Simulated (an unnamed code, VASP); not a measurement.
**Cross-check of MoS2 between VASP and the unnamed code**

One calculation is typed for both programs; each brings its own data sets. How far apart do they land? Of the first pair: The structure shown is the end of the unnamed-code relaxation below.

Program: the unnamed code. Level of theory: plane waves, with VASP 6.6.1 beside it; PBEsol with D3(BJ). Results are calculated unless marked as measured.

**1. Set-up**

The cell holds 15 atoms: 5 Mo and 10 S. Its edges and angles: a = 3.111 Å, b = 3.111 Å, c = 79.280 Å, α = 90.0°, β = 90.0°, γ = 120.0°. Vacuum lies along c.

**2. The unnamed code: relaxation, PBEsol with D3(BJ)**

The unnamed code runs on its PAW soft_1 files.

This run makes the geometry at which the two programs are then compared.

The input, input.yaml:

```yaml
crystal:
  lattice:
    - [3.1106437482, 0.0, 0.0]
    - [-1.5553218741, 2.6938965081, 0.0]
    - [0.0, 0.0, 79.27999096]
  atoms:
    - { symbol: Mo, position: [0.3333333333, 0.6666666667, 0.1280848947] }
    - { symbol: S, position: [0.6666666667, 0.3333333333, 0.108346089] }
    - { symbol: S, position: [0.6666666667, 0.3333333333, 0.1478186053] }
    - { symbol: Mo, position: [0.6666666667, 0.3333333333, 0.2020113781] }
    - { symbol: S, position: [0.3333333333, 0.6666666667, 0.1822982634] }
    - { symbol: S, position: [0.3333333333, 0.6666666667, 0.2217238732] }
    - { symbol: Mo, position: [0.3333333333, 0.6666666667, 0.2758577509] }
    - { symbol: S, position: [0.6666666667, 0.3333333333, 0.256145649] }
    - { symbol: S, position: [0.6666666667, 0.3333333333, 0.2955698528] }
    - { symbol: Mo, position: [0.6666666667, 0.3333333333, 0.3497041238] }
    - { symbol: S, position: [0.3333333333, 0.6666666667, 0.3299916287] }
    - { symbol: S, position: [0.3333333333, 0.6666666667, 0.3694172385] }
    - { symbol: Mo, position: [0.3333333333, 0.6666666667, 0.4236306071] }
    - { symbol: S, position: [0.6666666667, 0.3333333333, 0.4038968966] }
    - { symbol: S, position: [0.6666666667, 0.3333333333, 0.4433694129] }
  periodic: [true, true, false]
kpoints:
  mp_grid: { grid: [9, 9, 1] }
hamiltonian:
  xc: pbesol
  dispersion: d3bj
  pseudopotentials: { kind: paw, paw: { folder: soft_1 }, xc_functional: pbe }
scf:
  occupations: { method: fixed }
output:
  forces: true
  stress: true
  eigenvalues: true
relax:
  adjacent_minimum: "off"
  f_tol: 0.001
  max_steps: 60
  cell: { stress_2d_tol: 0.002 }
```

Launch:

```
$ dft run input.yaml --threads 8 --pin off --max-ram 20480MiB --backend cpu --events-out ev --progress --plain --runs-dir out
```

Numbers of over 12 decimals in the logs are rounded to 6 here.

Log:

```text
Engine: dft, aarch64-unknown-linux-gnu
Pseudopotentials: kind: paw
Pseudopotential: Mo, paw, valence charge 14, recommended cutoff 420 eV (normal), soft_1/Mo.paw
Pseudopotential: S, paw, valence charge 6, recommended cutoff 420 eV (normal), soft_1/S.paw
Functional definition: PBEsol
  exchange = pbesol_x
  correlation = pbesol_c
Crystal: 15 atoms, lattice volume = 664.347 Å³
Basis set: ecut = 420 eV, 12925 PW (Γ), exchange–correlation on 48×48×1080 points (8 copies of the dense FFT grid, shifted against one another)
Bands: 80, of which v1, the nominal top of the filled ones, is band 65 counted from 1 (64 counted from 0)
Symmetry: 12 space group operations
Space group: P-6m2 (ITA 187), of the structure as read, at distance tolerance 8.7e-5 Å
k-points: 12 of 81 (time reversal used)
Non-local potential: Mo, projectors of the file, l = 0: 3, l = 1: 2, l = 2: 2, l = 3: 1
Non-local potential: S, projectors of the file, l = 0: 2, l = 1: 2, l = 2: 1
PAW form: soft (Blöchl's): semilocal exchange-correlation on the pseudo side does not see the compensation charge
PAW frozen core: Mo, regenerated for the run's functional, and the local potential with it (the file was generated under x = pbe(κ = 0.804, μ = 0.219515), c = pbe(β = 0.066725))
PAW frozen core: S, regenerated for the run's functional, and the local potential with it (the file was generated under x = pbe(κ = 0.804, μ = 0.219515), c = pbe(β = 0.066725))
PAW one-centre angular grid: Mo, 590 points (default); XC on 64 Gauss nodes
PAW one-centre angular grid: S, 110 points (default); XC on 64 Gauss nodes
Initial density: superposition of atomic densities (neutral atoms: chi_scale 0, normalization atom)
Initial wavefunctions: pseudopotential atomic-orbital guess
Functional: x = pbesol(κ = 0.804, μ = 0.123457), c = pbesol(β = 0.046)
SCF iter   1: F=—  HF=-33363.081228 eV  |F-HF|=—  |Δ(HF+E_count)|=         —  Δρ=5.35e-2  dr2=2.71e1  ethr=3.10e-3  ⟨swp⟩=7.4  Hψ=5640  notcnv=0  defer=108
preconditioner: auto → Resta (q_TF=auto, 2.079 Å⁻¹)  ε∞=3.4  [insulator: Δε(μ)=0.725 eV  Ē_g=8.847 eV  n_scr=52 (ndim 8)  ℏωp=13.7 eV  f_vac=0.619  ε∞_Penn≈3.4  vacuum switching on, ρ_ref=5.7e-3 e/Å³]
SCF iter   2: F=—  HF=-33358.337723 eV  |F-HF|=—  |Δ(HF+E_count)|=    4.74e0  Δρ=2.66e-2  dr2=1.36e1  ethr=3.10e-3  ⟨swp⟩=4.8  Hψ=2820  notcnv=0  defer=117
SCF iter   3: F=—  HF=-33356.559155 eV  |F-HF|=—  |Δ(HF+E_count)|=    1.78e0  Δρ=1.28e-2  dr2=8.83e-1  ethr=3.10e-3  ⟨swp⟩=4.4  Hψ=2190  notcnv=0  defer=116
SCF iter   4: F=—  HF=-33356.334250 eV  |F-HF|=—  |Δ(HF+E_count)|=   2.25e-1  Δρ=2.38e-3  dr2=3.78e-2  ethr=6.79e-4  ⟨swp⟩=3.1  Hψ=1910  notcnv=0  defer=133
SCF iter   5: F=—  HF=-33356.338005 eV  |F-HF|=—  |Δ(HF+E_count)|=   3.76e-3  Δρ=6.34e-4  dr2=6.59e-3  ethr=2.91e-5  ⟨swp⟩=3.4  Hψ=2216  notcnv=0  defer=156
SCF iter   6: F=—  HF=-33356.339459 eV  |F-HF|=—  |Δ(HF+E_count)|=   1.45e-3  Δρ=5.75e-4  dr2=1.70e-2  ethr=5.07e-6  ⟨swp⟩=4.4  Hψ=1946  notcnv=0  defer=153  recentre
SCF iter   7: F=—  HF=-33356.338080 eV  |F-HF|=—  |Δ(HF+E_count)|=   1.38e-3  Δρ=1.37e-4  dr2=5.11e-4  ethr=5.07e-6  ⟨swp⟩=3.6  Hψ=1487  notcnv=0  defer=155
SCF iter   8: F=—  HF=-33356.338193 eV  |F-HF|=—  |Δ(HF+E_count)|=   1.13e-4  Δρ=1.22e-4  dr2=2.75e-4  ethr=3.93e-7  ⟨swp⟩=3.4  Hψ=1948  notcnv=0  defer=152
SCF iter   9: F=—  HF=-33356.338167 eV  |F-HF|=—  |Δ(HF+E_count)|=   2.61e-5  Δρ=4.12e-5  dr2=2.37e-5  ethr=2.12e-7  ⟨swp⟩=2.6  Hψ=1426  notcnv=0  defer=145
SCF iter  10: F=—  HF=-33356.338086 eV  |F-HF|=—  |Δ(HF+E_count)|=   8.07e-5  Δρ=1.48e-5  dr2=6.01e-6  ethr=1.83e-8  ⟨swp⟩=3.7  Hψ=2144  notcnv=0  defer=143
SCF iter  11: F=—  HF=-33356.338086 eV  |F-HF|=—  |Δ(HF+E_count)|=   1.22e-7  Δρ=1.03e-5  dr2=4.77e-6  ethr=4.62e-9  ⟨swp⟩=2.7  Hψ=1504  notcnv=0  defer=143
SCF iter  12: F=—  HF=-33356.338086 eV  |F-HF|=—  |Δ(HF+E_count)|=   3.51e-7  Δρ=3.74e-6  dr2=1.31e-7  ethr=3.67e-9  ⟨swp⟩=2.8  Hψ=1309  notcnv=0  defer=143
SCF iter  13: F=—  HF=-33356.338086 eV  |F-HF|=—  |Δ(HF+E_count)|=   1.10e-7  Δρ=3.22e-6  dr2=1.97e-7  ethr=7.69e-11  ⟨swp⟩=23.8  Hψ=8146  notcnv=0
SCF iter  14: F=—  HF=-33356.338086 eV  |F-HF|=—  |Δ(HF+E_count)|=   1.24e-8  Δρ=1.90e-6  dr2=1.13e-7  ethr=1.01e-10  ⟨swp⟩=2.1  Hψ=1528  notcnv=0
SCF iter  15: F=-33356.338086 eV  HF=-33356.338086 eV  |F-HF|=6.69e-10  |Δ(HF+E_count)|=   8.24e-9  Δρ=3.84e-7  dr2=2.79e-9  ethr=7.69e-11  ⟨swp⟩=6.5  Hψ=3796  notcnv=0
SCF 1 converged in 15 iterations: F = -33356.338086 eV  dr2 = 2.79e-9
  greatest PAW one-centre occupation: 0.999 electrons in one spin orbital (limit 2), on the Mo atom at site 12 (counted from 0), in its partial waves of l = 0
[...]
SCF iter  10: F=—  HF=-33356.338085 eV  |F-HF|=—  |Δ(HF+E_count)|=  5.82e-11  Δρ=5.82e-8  dr2=6.06e-11  ethr=2.23e-13 (applied; sched 1.00e-12)  ⟨swp⟩=3.1  Hψ=2121  notcnv=0  defer=153
SCF iter  11: F=—  HF=-33356.338085 eV  |F-HF|=—  |Δ(HF+E_count)|=  2.62e-10  Δρ=2.00e-8  dr2=6.96e-12  ethr=4.66e-14 (applied; sched 1.00e-12)  ⟨swp⟩=3.0  Hψ=1664  notcnv=0  defer=153
SCF iter  12: F=—  HF=-33356.338085 eV  |F-HF|=—  |Δ(HF+E_count)|=  1.60e-10  Δρ=7.85e-9  dr2=7.73e-13  ethr=5.35e-15 (applied; sched 1.00e-12)  ⟨swp⟩=3.3  Hψ=2064  notcnv=0  defer=153
SCF iter  13: F=—  HF=-33356.338085 eV  |F-HF|=—  |Δ(HF+E_count)|=  7.06e-10  Δρ=2.63e-9  dr2=1.24e-13  ethr=5.94e-16 (applied; sched 1.00e-12)  ⟨swp⟩=3.2  Hψ=2112  notcnv=0  defer=153
SCF iter  14: F=-33356.338085 eV  HF=-33356.338085 eV  |F-HF|=1.16e-10  |Δ(HF+E_count)|=   1.19e-9  Δρ=1.91e-9  dr2=6.85e-14  ethr=1.00e-12  ⟨swp⟩=23.2  Hψ=7638  notcnv=0
SCF 4 converged in 14 iterations: F = -33356.338085 eV  dr2 = 6.85e-14
relax step   4: F+E_penalty+E_count = -33356.33808489 eV  Δ(F+E_penalty+E_count) = +2.494e-6 eV  max|allowed force component| = 3.213e-5 eV/Å  Δτ_max = 0.0000 Å  P = -0.000 N/m  Ω = 664.331 Å³  fix = [c, alpha, beta]  reactions: c -0.000 N/m  stress off target by 3.24e-4 N/m on what of the cell is left free  SCF on the basis re-selected at this cell (its energy is not comparable with the rows above)  (14 SCF iters)
basis re-selected at this cell: Δ(F+E_penalty+E_count) = +2.494e-6 eV, ΔP = -0.000 N/m vs the last step (what re-selecting the basis moved, of the pressure what is left beyond the Pulay correction that the steps carried, after the strain that the cell walked since its last selection, with what the two solves' SCF thresholds leave and, on support functions, any second-order correction that the steps lacked; it is no m [...]
SCF converged after 14 iterations
Free energy (F): -33356.338085 eV
Harris-Foulkes:  -33356.338085 eV  (|F-HF|=1.16e-10)
Internal energy: -33356.338085 eV  (E = F + TS)
E sigma→0 (E₀):  -33356.338085 eV
Fermi energy:    -5.106035 eV
--- Per-component energies (eV) ---
  E_band       = -2887.425668
  E_kinetic    = 3184.939603
  E_local      = -1863361.182998  (includes V_loc(G=0)·N_el)
  E_nonlocal   = 1096.510481
  E_hartree    = 929512.856454
  E_xc         = -1764.678614
  E_vxc        = -1933.292586  (∫ρ·V_xc dr)
  E_paw        = -21693.819949  (= ΣΔE_a)
  E_vpaw       = -900.113266  (= ΣTr[D̂ρ^β])
  E_aug_tail   = 0.000203  (compensation charges beyond the density's cutoff)
  E_ewald      = 919672.920072
  E_disp       = -5.549331  (pairwise vdW)
  E_core_change = 1.665993  (= ΣΔE_core)
  E_smearing   = -0.000000  (= −TS)
  E_closure    = -0.000000  (closes the sum)
  Σ components = -33356.338085   (vs F -33356.338085, Δ=0.00e0)
--- Forces (eV/Å), atoms counted from 1 ---
  atom   1  Mo    -0.00000000     0.00000000    -0.00001459
  atom   2  S     -0.00000000     0.00000000    -0.00003213
  atom   3  S      0.00000000     0.00000000    -0.00000487
  atom   4  Mo     0.00000000    -0.00000000    -0.00002407
  atom   5  S     -0.00000000    -0.00000000    -0.00002040
  atom   6  S     -0.00000000    -0.00000000    -0.00001647
  atom   7  Mo     0.00000000     0.00000000     0.00000000
  atom   8  S     -0.00000000     0.00000000     0.00001641
  atom   9  S     -0.00000000     0.00000000    -0.00001641
  atom  10  Mo    -0.00000000    -0.00000000     0.00002407
  atom  11  S     -0.00000000    -0.00000000     0.00001647
  atom  12  S     -0.00000000    -0.00000000     0.00002040
  atom  13  Mo    -0.00000000     0.00000000     0.00001459
  atom  14  S      0.00000000     0.00000000     0.00000487
  atom  15  S     -0.00000000     0.00000000     0.00003213
  max |Σ_I F_I| component: 2.13e-16 eV/Å
--- 2D stress c σ (N/m, compression-positive) ---
       -0.000324      -0.000000       0.000000
        0.000000      -0.000324       0.000000
        0.000000       0.000000      -0.000000
  P = ½ c Tr σ = -0.0003 N/m
--- Band table (eV; the first three rows and the last of 12) ---
  k-point 0: bands = [... 61 lower, -5.7442, -5.4364, -5.2255, -5.1060, -3.0427, -3.0427, -3.0408, -3.0408, ... 11 higher]
  k-point 1: bands = [... 61 lower, -5.8629, -5.7061, -5.6123, -5.5688, -3.2265, -3.2178, -3.2119, -3.2037, ... 11 higher]
  k-point 2: bands = [... 61 lower, -6.5735, -6.5589, -6.5399, -6.5338, -3.9621, -3.8351, -3.6447, -3.5606, ... 11 higher]
  k-point 11: bands = [... 61 lower, -6.0498, -5.9753, -5.8970, -5.8406, -4.0324, -4.0321, -4.0303, -4.0163, ... 11 higher]
--- Relaxed structure (3 steps of the walk, 2 accepted, 1 SCFs on fresh bases) ---
  F+E_penalty+E_count = -33356.33808489 eV   max|allowed force component| = 3.213e-5 eV/Å   (the final SCF, on the basis selected at the relaxed cell)
  cell:  # Å, volume = 664.3311 Å³
    - [3.110607, 0, 0]
    - [-1.555304, 2.693865, 0]
    - [0, 0, 79.27999096]
  atoms:
    - { symbol: Mo, position: [0.333333, 0.666667, 0.128083] }
    - { symbol: S, position: [0.666667, 0.333333, 0.108344] }
    - { symbol: S, position: [0.666667, 0.333333, 0.147818] }
    - { symbol: Mo, position: [0.666667, 0.333333, 0.202011] }
    - { symbol: S, position: [0.333333, 0.666667, 0.182297] }
    - { symbol: S, position: [0.333333, 0.666667, 0.221724] }
    - { symbol: Mo, position: [0.333333, 0.666667, 0.275858] }
    - { symbol: S, position: [0.666667, 0.333333, 0.256145] }
    - { symbol: S, position: [0.666667, 0.333333, 0.295570] }
    - { symbol: Mo, position: [0.666667, 0.333333, 0.349705] }
    - { symbol: S, position: [0.333333, 0.666667, 0.329992] }
    - { symbol: S, position: [0.333333, 0.666667, 0.369418] }
    - { symbol: Mo, position: [0.333333, 0.666667, 0.423632] }
    - { symbol: S, position: [0.666667, 0.333333, 0.403898] }
    - { symbol: S, position: [0.666667, 0.333333, 0.443371] }
```

Elapsed: 73 s, on 8 threads of Arm Neoverse V1, shared host; peak memory 2.3 GiB.

Reading the cycles: dr2 is the Hartree energy of the density residual (eV), the measure of convergence; HF is the Harris–Foulkes estimate of the energy, which meets the free energy F at convergence.

(Continued in part 2 of 3.)

[Lines on the potential files, build, host, timing and source positions are cut from VASP's logs without a mark.]

[Logs are printed without paths, hosts, clocks, repeated set-up lines and the standing remarks that a program may print on its own settings, such as how far it seeks lower states.]

[Hosts, paths, dates, database ids (printed as entryN), source tags and the programs' standing remarks are cut or masked in the printed files.]

[VASP runs that did not converge can be left out without a line of their own.]
